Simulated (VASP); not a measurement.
All values below come from LDA (Ceperley-Alder, Perdew-Zunger), VASP's LDA PAW potentials (set 64) (plane waves; VASP 6.6.1).

VASP ran on this input.

### POSCAR
```
Sb
1.0
  3.7864996284  -2.1065902235  -0.0271397559
  3.7864996284   2.1065902235  -0.0271397559
  2.6393395587   0.0000000000   3.4365569470
Sb
2
direct
  0.2360310242   0.2360310242   0.2360310242
  0.7639689758   0.7639689758   0.7639689758
```

### KPOINTS
```
Automatic
0
gamma
  10 10 10
0 0 0
```

**INCAR**
```
! general
SYSTEM   =  Sb
PREC     =  Accurate
ENCUT    =  520
LREAL    =  .False.
LASPH    =  .True.

! electronic loop
EDIFF    =  1E-7
NELM     =  100
ALGO     =  Normal
LMAXMIX  =  4

! smearing
ISMEAR   =  1
SIGMA    =  0.1

! ions
IBRION   =  2
NSW      =  30
ISIF     =  4
EDIFFG   =  -0.01

! output
LWAVE    =  .False.
LCHARG   =  .False.
```

POTCAR, in this order: Sb (LDA.64 set). Program: vasp_std.

Output

**OSZICAR**
```
       N       E                     dE             d eps       ncg     rms          rms(c)
DAV:   1     0.409727090293E+02    0.40973E+02   -0.37281E+03  2088   0.884E+02
DAV:   2    -0.783010779680E+01   -0.48803E+02   -0.47861E+02  2952   0.131E+02
DAV:   3    -0.959766340437E+01   -0.17676E+01   -0.17381E+01  2472   0.307E+01
DAV:   4    -0.961529905310E+01   -0.17636E-01   -0.17603E-01  2690   0.339E+00
DAV:   5    -0.961543167046E+01   -0.13262E-03   -0.13261E-03  2496   0.289E-01    0.356E+00
DAV:   6    -0.959543807257E+01    0.19994E-01   -0.51426E-03  2286   0.441E-01    0.215E+00
DAV:   7    -0.958457084629E+01    0.10867E-01   -0.11009E-02  2289   0.649E-01    0.545E-02
DAV:   8    -0.958455275980E+01    0.18086E-04   -0.28771E-04  2190   0.138E-01    0.172E-02
DAV:   9    -0.958455575525E+01   -0.29954E-05   -0.14702E-05  2612   0.294E-02    0.953E-03
DAV:  10    -0.958455564118E+01    0.11407E-06   -0.16023E-06  2419   0.816E-03    0.109E-03
DAV:  11    -0.958455566889E+01   -0.27709E-07   -0.11053E-07  1223   0.264E-03
   1 F= -.95845557E+01 E0= -.95844635E+01  d E =-.958456E+01
       N       E                     dE             d eps       ncg     rms          rms(c)
DAV:   1    -0.959194156315E+01   -0.73859E-02   -0.21049E-01  2279   0.291E+00    0.111E-01
DAV:   2    -0.959241546574E+01   -0.47390E-03   -0.58474E-03  2297   0.655E-01    0.482E-02
DAV:   3    -0.959237574613E+01    0.39720E-04   -0.99386E-05  2595   0.831E-02    0.194E-02
DAV:   4    -0.959237142880E+01    0.43173E-05   -0.12250E-05  2286   0.222E-02    0.588E-03
DAV:   5    -0.959237138487E+01    0.43933E-07   -0.61931E-07  2325   0.587E-03
   2 F= -.95923714E+01 E0= -.95922894E+01  d E =-.781572E-02
       N       E                     dE             d eps       ncg     rms          rms(c)
DAV:   1    -0.959503135951E+01   -0.26599E-02   -0.33086E-01  2260   0.363E+00    0.128E-01
DAV:   2    -0.959578383604E+01   -0.75248E-03   -0.91336E-03  2312   0.820E-01    0.613E-02
DAV:   3    -0.959572112546E+01    0.62711E-04   -0.16183E-04  2561   0.105E-01    0.230E-02
DAV:   4    -0.959571641016E+01    0.47153E-05   -0.16216E-05  2298   0.269E-02    0.776E-03
DAV:   5    -0.959571625558E+01    0.15458E-06   -0.12819E-06  2342   0.781E-03    0.103E-03
DAV:   6    -0.959571625169E+01    0.38873E-08   -0.76984E-08  1235   0.210E-03
   3 F= -.95957163E+01 E0= -.95956146E+01  d E =-.111606E-01
       N       E                     dE             d eps       ncg     rms          rms(c)
DAV:   1    -0.959573244309E+01   -0.16188E-04   -0.16786E-03  2270   0.257E-01    0.938E-03
DAV:   2    -0.959573629233E+01   -0.38492E-05   -0.46275E-05  2286   0.584E-02    0.430E-03
DAV:   3    -0.959573597461E+01    0.31772E-06   -0.82527E-07  2583   0.755E-03    0.163E-03
DAV:   4    -0.959573594758E+01    0.27024E-07   -0.84574E-08  1252   0.202E-03
   4 F= -.95957359E+01 E0= -.95956371E+01  d E =-.111803E-01
       N       E                     dE             d eps       ncg     rms          rms(c)
DAV:   1    -0.959624053801E+01   -0.50456E-03   -0.14537E-02  2211   0.713E-01    0.501E-02
DAV:   2    -0.959621325364E+01    0.27284E-04   -0.33768E-04  2177   0.151E-01    0.288E-02
DAV:   3    -0.959619165059E+01    0.21603E-04   -0.70295E-05  2534   0.507E-02    0.460E-03
DAV:   4    -0.959619177538E+01   -0.12479E-06   -0.56306E-06  2168   0.183E-02    0.302E-03
DAV:   5    -0.959619172768E+01    0.47694E-07   -0.47306E-07  2362   0.482E-03
   5 F= -.95961917E+01 E0= -.95960614E+01  d E =-.455780E-03
       N       E                     dE             d eps       ncg     rms          rms(c)
DAV:   1    -0.959634775758E+01   -0.15598E-03   -0.10055E-02  2211   0.592E-01    0.416E-02
DAV:   2    -0.959632960361E+01    0.18154E-04   -0.23223E-04  2185   0.125E-01    0.240E-02
DAV:   3    -0.959631482188E+01    0.14782E-04   -0.47874E-05  2537   0.418E-02    0.376E-03
DAV:   4    -0.959631491430E+01   -0.92422E-07   -0.38210E-06  2182   0.151E-02    0.251E-03
DAV:   5    -0.959631488176E+01    0.32534E-07   -0.31645E-07  2044   0.396E-03
   6 F= -.95963149E+01 E0= -.95961846E+01  d E =-.578934E-03
```

OUTCAR:
```
------------------------ aborting loop because EDIFF is reached ----------------------------------------
  FORCE on cell =-STRESS in cart. coord.  units (eV):
  Direction    XX          YY          ZZ          XY          YZ          ZX
  --------------------------------------------------------------------------------------
  Total        1.1582112      1.1620554      1.1616340      0.0000000     -0.0000000     -0.0012735
  in kB       33.6622134     33.7739425     33.7616959      0.0000000     -0.0000000     -0.0370133
  external PRESSURE =      33.7326173 kB  Pullay stress =       0.0000000 kB
  volume of cell :       55.13
      direct lattice vectors                 reciprocal lattice vectors
     3.736528861 -2.123177573 -0.053778255     0.132383674 -0.235496082 -0.099381810
     3.736528861  2.123177573 -0.053778255     0.132383674  0.235496082 -0.099381810
     2.580335905  0.000000000  3.437191857     0.004142546 -0.000000000  0.287825318
 POSITION                                       TOTAL-FORCE (eV/Angst)
 -----------------------------------------------------------------------------------
      2.40552      0.00000      0.79670         0.003160      0.000000      0.001047
      7.64788      0.00000      2.53294        -0.003160     -0.000000     -0.001047
 -----------------------------------------------------------------------------------
    total drift:                                0.000000      0.000000      0.000000
  FREE ENERGIE OF THE ION-ELECTRON SYSTEM (eV)
  ---------------------------------------------------
  free  energy   TOTEN  =        -9.5963148818 eV

  energy  without entropy=       -9.5959239113  energy(sigma->0) =       -9.59618456

 reached required accuracy - stopping structural energy minimisation
```
(Selected blocks of OUTCAR.)

### CONTCAR
```
Sb
   1.00000000000000
     3.7365288608904601   -2.1231775734134430   -0.0537782551336945
     3.7365288608904601    2.1231775734134430   -0.0537782551336945
     2.5803359051983179    0.0000000000000000    3.4371918570397373
  Sb
     2
Direct
     0.2392741514168692    0.2392741514168692    0.2392741514589363
     0.7607258485831309    0.7607258485831309    0.7607258485410637
```

**OUTCAR**
```
 val. band max:        8.1607249162   @ k =   0.4000   0.1000   0.1000

 cond. band min:       8.1809882367   @ k =   0.4000   0.3000   0.3000


 Fermi energy:         8.1784537211

 k-point     1 :       0.0000    0.0000    0.0000
  band No.  band energies     occupation
      1      -5.0450      2.00000
      2       3.9508      2.00000
      3       6.2608      2.00000
      4       6.2836      2.00000
      5       6.2836      2.00000
      6      10.9730      0.00000
      7      11.3315      0.00000
      8      11.3315      0.00000
      9      13.0010      0.00000

 k-point     2 :       0.1000   -0.0000    0.0000
  band No.  band energies     occupation
      1      -4.9263      2.00000
      2       3.2440      2.00000
      3       6.2766      2.00000
      4       6.2866      2.00000
      5       6.7219      2.00000
      6      10.7135      0.00000
      7      10.9203      0.00000
      8      10.9980      0.00000
      9      12.7201      0.00000

 k-point     3 :       0.2000   -0.0000    0.0000
  band No.  band energies     occupation
      1      -4.5717      2.00000
      2       1.9008      2.00000
      3       6.3137      2.00000
      4       6.3331      2.00000
      5       7.2925      2.00000
      6       9.9720     -0.00000
      7      10.0420     -0.00000
      8      10.2643      0.00000
      9      12.8502      0.00000

 k-point     4 :       0.3000   -0.0000    0.0000
  band No.  band energies     occupation
      1      -3.9860      2.00000
      2       0.4666      2.00000
      3       6.3977      2.00000
      4       6.4689      2.00000
      5       7.6208      2.00000
      6       9.0977     -0.00000
      7       9.1625     -0.00000
      8       9.4967     -0.00000
      9      13.7471      0.00000

 k-point     5 :       0.4000   -0.0000    0.0000
  band No.  band energies     occupation
      1      -3.1829      2.00000
      2      -0.8866      2.00000
      3       6.5357      2.00000
...
```

Unless said otherwise, spin-orbit coupling is left out, though it shifts the bands of the heavy elements here.

The crystal is Sb in the a7 structure. It is metallic here: the "val. band max" and "cond. band min" in the output are only the mesh levels next to the Fermi energy, not the edges of a real gap. This cell is one point of a volume scan, at 0.94 of the reference volume. Symmetry was kept, so distortions that lower it aren't found.
